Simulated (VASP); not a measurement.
Given:

```
LaAs
1.0
    0.00000     3.06117     3.06117
    3.06117     0.00000     3.06117
    3.06117     3.06117     0.00000
As La
1 1
Direct
  0.00000   0.00000   0.00000
  0.50000   0.50000   0.50000
```

All values below come from PBE GGA with D3 dispersion (Becke-Johnson damping), VASP's PBE PAW potentials (set 64) (plane waves; VASP 6.6.1). Settings: 400 eV cut-off, Gaussian smearing of 0.050 eV, potentials As La.

Problem. Predict the band gap (along the path) with the smallest direct gap where there is one.

Solution. 
```json
{
 "band gap (along the path)": "none (metal, semimetal or under 0.01 eV)"
}
```

The absolute energy has meaning only against runs of the same code, potentials and settings.

The structure comes from a measured LaAs entry (Fm-3m) of the Crystallography Open Database, whose conditions weren't checked. It was relaxed first.
